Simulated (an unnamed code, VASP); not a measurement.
# Cross-check of IrO2 (1T-IrO2, 1 layer) between VASP and the unnamed code

One calculation is typed for both programs; each brings its own data sets. How far apart do they land? Of the first pair: The structure shown is the end of the unnamed-code relaxation below.

Method: plane waves, with VASP 6.6.1 beside it; PBE, in the unnamed code.

**1. The starting structure**

The cell holds 3 atoms: 2 O and 1 Ir. Cell: a = 3.147 Å, b = 3.147 Å, c = 19.161 Å, α = 90.0°, β = 90.0°, γ = 120.0°. Vacuum lies along c.

**2. The unnamed code: relaxation, PBE**

The unnamed code runs on its default PAW (the set named soft_2) files.

This run makes the geometry at which the two programs are then compared.

input.yaml

```yaml
crystal:
  lattice:
    - [2.809607, 0.0, 0.0]
    - [-1.4048035, 2.4331910367, 0.0]
    - [0.0, 0.0, 19.1608367224]
  atoms:
    - { symbol: O, position: [0.6666666667, 0.3333333333, 0.4436131951] }
    - { symbol: Ir, position: [0.0, 0.0, 0.5] }
    - { symbol: O, position: [0.3333333333, 0.6666666667, 0.5563868049] }
kpoints:
  mp_grid: { grid: [12, 12, 1] }
hamiltonian:
  xc: pbe
scf:
  occupations: { method: fermi_dirac, width: 0.05 }
  convergence: { dr2_threshold: 1.0e-08 }
efield:
  axis: 3
  dipole_correction: true
  ramp_position: 0.97
  ramp_width: 0.04
relax:
  f_tol: 0.01
  cell: { fix: [c, alpha, beta] }
output:
  write_potential: true
  write_density: true
  volumetric_format: npy
```

Run with:

```
dft run input.yaml --threads 4 --pin off --max-ram 8192MiB --backend cpu --events-out ev --progress --plain --runs-dir out
```

Numbers of over 12 decimals in the logs are rounded to 6 here.

Log:

```text
Warning: relax.cell: scf.convergence.dr2_threshold = 1e-8 eV is looser than the 3e-10 eV advised for a relaxation that steers and ends on the stress (1e-10 eV for each atom of the cell: 3). What an SCF threshold leaves in a stress goes as its square root, and in the free energy as the threshold itself, and one threshold admits the most on a small cell: [figures from the program's tests cut] Set scf.convergence.dr2_threshold to 3e-10 eV or tighter. The threshold is an SCF's pass mark: one that does not reach it within its budget of iterations ends unconverged, or closes short of it on a stop that the run arms, and scf.convergence.dr2_threshold's page says what that costs each kind of run
Engine: dft, aarch64-unknown-linux-gnu
Pseudopotentials: kind: paw
Pseudopotential: O, paw, valence charge 6, recommended cutoff 420 eV (normal), O.paw
Pseudopotential: Ir, paw, valence charge 17, recommended cutoff 420 eV (normal), Ir.paw
Functional definition: PBE
  parameter kappa = 0.804
  parameter beta = 0.066725
  exchange = pbe_x(kappa = kappa, mu = beta*pi^2/3)
  correlation = pbe_c(beta = beta)
Crystal: 3 atoms, lattice volume = 130.989 Å³
Basis set: ecut = 420 eV, 2573 PW (Γ), exchange–correlation on 40×40×270 points (8 copies of the dense FFT grid, shifted against one another)
Bands: 19, of which v1, the nominal top of the filled ones, is band 15 counted from 1 (14 counted from 0)
Symmetry: 6 space group operations
k-points: 19 of 144 (time reversal used)
Non-local potential: O, projectors of the file, l = 0: 2, l = 1: 2, l = 2: 1
Non-local potential: Ir, projectors of the file, l = 0: 3, l = 1: 2, l = 2: 2, l = 3: 1
PAW form: soft (Blöchl's): semilocal exchange-correlation on the pseudo side does not see the compensation charge
PAW one-centre angular grid: O, 110 points (default); XC on 64 Gauss nodes
PAW one-centre angular grid: Ir, 590 points (default); XC on 64 Gauss nodes
Initial density: superposition of atomic densities (neutral atoms: chi_scale 0, normalization atom), corrected by the library's trained network
Initial wavefunctions: pseudopotential atomic-orbital guess
Functional: x = pbe(κ = 0.804, μ = 0.219515), c = pbe(β = 0.066725)
SCF iter   1: F=—  HF=-13065.661109 eV  |F-HF|=—  |Δ(HF+E_count)|=         —  Δρ=1.13e-2  dr2=5.43e-2  ethr=1.77e-3  p=-0.000 e·Å  D=-6.10e-5 V/Å  ΔV_dip=0.00 eV  dr2_dipole=5.05e-8  V_vac-E_F(+/−)=6.29/6.29 eV  ⟨swp⟩=8.3  Hψ=2235  notcnv=0
efield: sawtooth ramp at fractional position 0.9700 (set: `efield.ramp_position`, or a place that a band, a saddle search or an elastic batch's reference lends), width 0.0400; the density the first Hamiltonian is built on has a dipole p = -0.000 e·Å; the dipole correction subtracts the counter field D = -6.10e-5 V/Å, which shifts the + side's vacuum level by +0.00 eV against the − side's; the planar-averaged density in the ramp window peaks in size at 1.5e-5 e/Å³
preconditioner: auto → LDOS  [metal: Δε(μ)=0.023 eV  Ē_g=13.314 eV  σ=0.050 eV  W_gap=0.11  n_scr=12 (ndim 8)  ℏωp=14.9 eV  f_vac=0.746  D(μ)=4.77/eV (n_scr^D=14)  β→1.0]
SCF iter   2: F=—  HF=-13065.654508 eV  |F-HF|=—  |Δ(HF+E_count)|=   6.60e-3  Δρ=7.33e-3  dr2=5.68e-2  ethr=1.87e-4  p=-0.000 e·Å  D=-3.12e-5 V/Å  ΔV_dip=0.00 eV  dr2_dipole=2.21e-8  V_vac-E_F(+/−)=6.24/6.24 eV  ⟨swp⟩=3.2  Hψ=937  notcnv=0
SCF iter   3: F=—  HF=-13065.642020 eV  |F-HF|=—  |Δ(HF+E_count)|=   1.25e-2  Δρ=1.72e-3  dr2=3.43e-3  ethr=1.87e-4  p=-0.000 e·Å  D=-8.10e-5 V/Å  ΔV_dip=0.00 eV  dr2_dipole=2.50e-8  V_vac-E_F(+/−)=6.29/6.29 eV  ⟨swp⟩=3.2  Hψ=676  notcnv=0
SCF iter   4: F=—  HF=-13065.641615 eV  |F-HF|=—  |Δ(HF+E_count)|=   4.05e-4  Δρ=1.15e-3  dr2=2.42e-3  ethr=1.18e-5  p=-0.000 e·Å  D=-6.44e-5 V/Å  ΔV_dip=0.00 eV  dr2_dipole=1.60e-8  V_vac-E_F(+/−)=6.28/6.28 eV  ⟨swp⟩=2.1  Hψ=579  notcnv=0
SCF iter   5: F=—  HF=-13065.641333 eV  |F-HF|=—  |Δ(HF+E_count)|=   2.82e-4  Δρ=4.36e-4  dr2=3.45e-4  ethr=8.34e-6  p=-0.000 e·Å  D=-2.94e-5 V/Å  ΔV_dip=0.00 eV  dr2_dipole=2.44e-9  V_vac-E_F(+/−)=6.30/6.30 eV  ⟨swp⟩=1.9  Hψ=399  notcnv=0
SCF iter   6: F=—  HF=-13065.641397 eV  |F-HF|=—  |Δ(HF+E_count)|=   6.43e-5  Δρ=1.34e-4  dr2=1.99e-5  ethr=1.19e-6  p=-0.000 e·Å  D=-3.32e-6 V/Å  ΔV_dip=0.00 eV  dr2_dipole=1.09e-10  V_vac-E_F(+/−)=6.31/6.31 eV  ⟨swp⟩=2.1  Hψ=604  notcnv=0
SCF iter   7: F=—  HF=-13065.641350 eV  |F-HF|=—  |Δ(HF+E_count)|=   4.78e-5  Δρ=2.43e-5  dr2=7.03e-7  ethr=6.86e-8  p=-0.000 e·Å  D=-4.59e-6 V/Å  ΔV_dip=0.00 eV  dr2_dipole=1.46e-12  V_vac-E_F(+/−)=6.31/6.31 eV  ⟨swp⟩=2.4  Hψ=669  notcnv=0
[...]
SCF iter   5: F=—  HF=-13066.905778 eV  |F-HF|=—  |Δ(HF+E_count)|=   6.32e-5  Δρ=1.77e-5  dr2=5.43e-7  ethr=1.53e-8  p=0.000 e·Å  D=4.75e-6 V/Å  ΔV_dip=-0.00 eV  dr2_dipole=1.90e-13  V_vac-E_F(+/−)=6.33/6.33 eV  ⟨swp⟩=2.5  Hψ=525  notcnv=0
SCF iter   6: F=-13066.905779 eV  HF=-13066.905779 eV  |F-HF|=1.68e-7  |Δ(HF+E_count)|=   3.59e-7  Δρ=2.34e-6  dr2=6.12e-9  ethr=3.45e-11  p=0.000 e·Å  D=4.92e-6 V/Å  ΔV_dip=-0.00 eV  dr2_dipole=4.80e-13  V_vac-E_F(+/−)=6.33/6.33 eV  ⟨swp⟩=9.2  Hψ=2866  notcnv=0
SCF 9 converged in 6 iterations: F = -13066.905779 eV  dr2 = 6.12e-9
relax step   9: F+E_penalty+E_count = -13066.90577867 eV  Δ(F+E_penalty+E_count) = +3.434e-4 eV  max|allowed force component| = 1.869e-3 eV/Å  Δτ_max = 0.0056 Å  P = -0.001 GPa  Ω = 164.357 Å³  energy of the carried Pulay correction = -4.499e-3 eV  fix = [c, alpha, beta]  reactions: c +0.017 GPa  (6 SCF iters, accepted)
iter 1 solved again at ethr=9.23e-8 eV; its pass at ethr=3.10e-3 eV (dr2=2.68e-5 eV) is discarded
SCF iter   1: F=—  HF=-13066.909471 eV  |F-HF|=—  |Δ(HF+E_count)|=         —  Δρ=1.50e-4  dr2=4.16e-6  ethr=9.23e-8  p=0.000 e·Å  D=4.92e-6 V/Å  ΔV_dip=-0.00 eV  dr2_dipole=4.57e-13  V_vac-E_F(+/−)=6.33/6.33 eV  ⟨swp⟩=4.3  Hψ=3367  notcnv=0
efield: sawtooth ramp at fractional position 0.9700 (set: `efield.ramp_position`, or a place that a band, a saddle search or an elastic batch's reference lends), width 0.0400; the density the first Hamiltonian is built on has a dipole p = 0.000 e·Å; the dipole correction subtracts the counter field D = 4.92e-6 V/Å, which shifts the + side's vacuum level by -0.00 eV against the − side's; the planar-averaged density in the ramp window peaks in size at 3.2e-6 e/Å³
preconditioner: auto → LDOS  [metal: Δε(μ)=0.012 eV  Ē_g=11.900 eV  σ=0.050 eV  W_gap=0.06  n_scr=12 (ndim 8)  ℏωp=13.3 eV  f_vac=0.763  D(μ)=3.32/eV (n_scr^D=10)  β→1.0]
SCF iter   2: F=—  HF=-13066.910410 eV  |F-HF|=—  |Δ(HF+E_count)|=   9.39e-4  Δρ=3.21e-5  dr2=8.12e-7  ethr=1.43e-8  p=0.000 e·Å  D=4.64e-6 V/Å  ΔV_dip=-0.00 eV  dr2_dipole=8.30e-13  V_vac-E_F(+/−)=6.33/6.33 eV  ⟨swp⟩=2.5  Hψ=666  notcnv=0
SCF iter   3: F=—  HF=-13066.910408 eV  |F-HF|=—  |Δ(HF+E_count)|=   1.72e-6  Δρ=5.56e-6  dr2=2.88e-8  ethr=2.80e-9  p=0.000 e·Å  D=4.34e-6 V/Å  ΔV_dip=-0.00 eV  dr2_dipole=6.87e-13  V_vac-E_F(+/−)=6.33/6.33 eV  ⟨swp⟩=2.0  Hψ=558  notcnv=0
SCF iter   4: F=—  HF=-13066.910410 eV  |F-HF|=—  |Δ(HF+E_count)|=   2.01e-6  Δρ=2.88e-6  dr2=1.24e-8  ethr=3.45e-11  p=0.000 e·Å  D=4.43e-6 V/Å  ΔV_dip=-0.00 eV  dr2_dipole=1.79e-13  V_vac-E_F(+/−)=6.33/6.33 eV  ⟨swp⟩=14.0  Hψ=2896  notcnv=0
SCF iter   5: F=-13066.910410 eV  HF=-13066.910410 eV  |F-HF|=2.55e-8  |Δ(HF+E_count)|=   1.36e-7  Δρ=1.76e-6  dr2=4.71e-9  ethr=3.45e-11  p=0.000 e·Å  D=4.49e-6 V/Å  ΔV_dip=-0.00 eV  dr2_dipole=4.98e-14  V_vac-E_F(+/−)=6.33/6.33 eV  ⟨swp⟩=11.4  Hψ=2550  notcnv=0
SCF 10 converged in 5 iterations: F = -13066.910410 eV  dr2 = 4.71e-9
relax step  10: F+E_penalty+E_count = -13066.91041032 eV  Δ(F+E_penalty+E_count) = -4.632e-3 eV  max|allowed force component| = 2.468e-3 eV/Å  Δτ_max = 0.0000 Å  P = +0.003 GPa  Ω = 164.357 Å³  fix = [c, alpha, beta]  reactions: c +0.003 GPa  stress off target by 3.24e-3 GPa on what of the cell is left free  SCF on the basis re-selected at this cell (its energy is not comparable with the rows above)  (5 SCF iters)
basis re-selected at this cell: Δ(F+E_penalty+E_count) = -4.632e-3 eV, ΔP = +0.004 GPa vs the last step (what re-selecting the basis moved, of the pressure what is left beyond the Pulay correction that the steps carried, after the strain that the cell walked since its last selection, with what the two solves' SCF thresholds leave and, on support functions, any second-order correction that the steps lacked; it is no m [...]
WARN: The input density's exchange-correlation potential varies sharply where the density is thin. Do not read a vacuum level from v_tot or v_xc, or from such a field of the output density. On a cell that repeats whose density bears no net charge and no dipole along the vacuum's axis use v_es (v_loc + v_h of the components); under efield.dipole_correction with no amplitude use v_es + v_field, which holds any external [...]
SCF converged after 5 iterations
Free energy (F): -13066.910410 eV
Harris-Foulkes:  -13066.910410 eV  (|F-HF|=2.55e-8)
Internal energy: -13066.884880 eV  (E = F + TS)
E sigma→0 (E₀):  -13066.897645 eV
Entropy (-TS):   -0.025530 eV (-8.510 meV/atom)
Fermi energy:    -2.393932 eV
Dipole field:    D = 0.000005 V/Å  (p = 0.000004 e·Å, saw-weighted, corrected)
Work function:   Φ+ = 6.3307 eV   Φ− = 6.3308 eV
Levels:          The Fermi level and band energies are counted from a zero that moves with the ramp; work functions are not
--- Per-component energies (eV) ---
  E_band       = -695.984313
  E_kinetic    = 968.442540
  E_local      = -23333.759694  (includes V_loc(G=0)·N_el)
  E_nonlocal   = 169.646157
  E_hartree    = 11142.722883
  E_xc         = -412.102610
  E_vxc        = -483.781019  (∫ρ·V_xc dr)
  E_paw        = -9538.640294  (= ΣΔE_a)
  E_vpaw       = -301.980941  (= ΣTr[D̂ρ^β])
  E_aug_tail   = 0.004940  (compensation charges beyond the density's cutoff)
  E_efield     = 0.000000  (sawtooth field / dipole correction)
  E_vefield    = -0.000027  (∫n·V_field dr)
  E_ewald      = 7936.801197
  E_smearing   = -0.025530  (= −TS)
  E_closure    = 0.000000  (closes the sum)
  Σ components = -13066.910410   (vs F -13066.910410, Δ=0.00e0)
--- Forces (eV/Å), atoms counted from 1 ---
  atom   1  O      0.00000000    -0.00000000    -0.00245930
  atom   2  Ir     0.00000000    -0.00000000    -0.00000882
  atom   3  O      0.00000000     0.00000000     0.00246832
  max |Σ_I F_I| component: 1.88e-7 eV/Å
--- Stress (GPa, compression-positive) ---
        0.003242      -0.000000      -0.000000
       -0.000000       0.003242      -0.000000
       -0.000000      -0.000000       0.003073
  P = ⅓ Tr σ = 0.0032 GPa (0.032 kbar)
--- Band table (eV; the first three rows and the last of 19) ---
  k-point 0: bands = [... 11 lower, -5.3144, -4.3189, -4.3189, -1.9081, 1.9952, 1.9952, 2.2666, 3.4214]
  k-point 1: bands = [... 11 lower, -5.3189, -3.9703, -3.9602, -1.8728, 1.6575, 1.9093, 2.4916, 3.6090]
  k-point 2: bands = [... 11 lower, -5.1850, -3.5315, -3.4581, -1.9025, 0.9821, 1.7063, 3.1275, 4.0413]
  k-point 18: bands = [... 11 lower, -5.9478, -4.1174, -2.4390, -2.4390, 0.5227, 0.5227, 8.0014, 8.1103]
--- Relaxed structure (8 steps of the walk, 8 accepted, 2 SCFs on fresh bases) ---
  F+E_penalty+E_count = -13066.91041032 eV   max|allowed force component| = 2.468e-3 eV/Å   (the final SCF, on the basis selected at the relaxed cell)
  cell:  # Å, volume = 164.3572 Å³
    - [3.147182, 0.0, 0]
    - [-1.573591, 2.725539, 0]
    - [0, 0, 19.1608367224]
  atoms:
    - { symbol: O, position: [0.666667, 0.333333, 0.453417] }
    - { symbol: Ir, position: [0, 0, 0.500000] }
    - { symbol: O, position: [0.333333, 0.666667, 0.546583] }
```

The job ended after 12 s (4 threads of Arm Neoverse V2, shared host; peak memory 0.44 GiB).

[end of part 1 of 2]

[Lines on the potential files, build, host, timing and source positions are cut from VASP's logs without a mark.]

[Logs are printed without paths, hosts, clocks, repeated set-up lines and the standing remarks that a program may print on its own settings, such as how far it seeks lower states.]

[Hosts, paths, dates, database ids (printed as entryN), source tags and the programs' standing remarks are cut or masked in the printed files.]

[VASP runs that did not converge can be left out without a line of their own.]
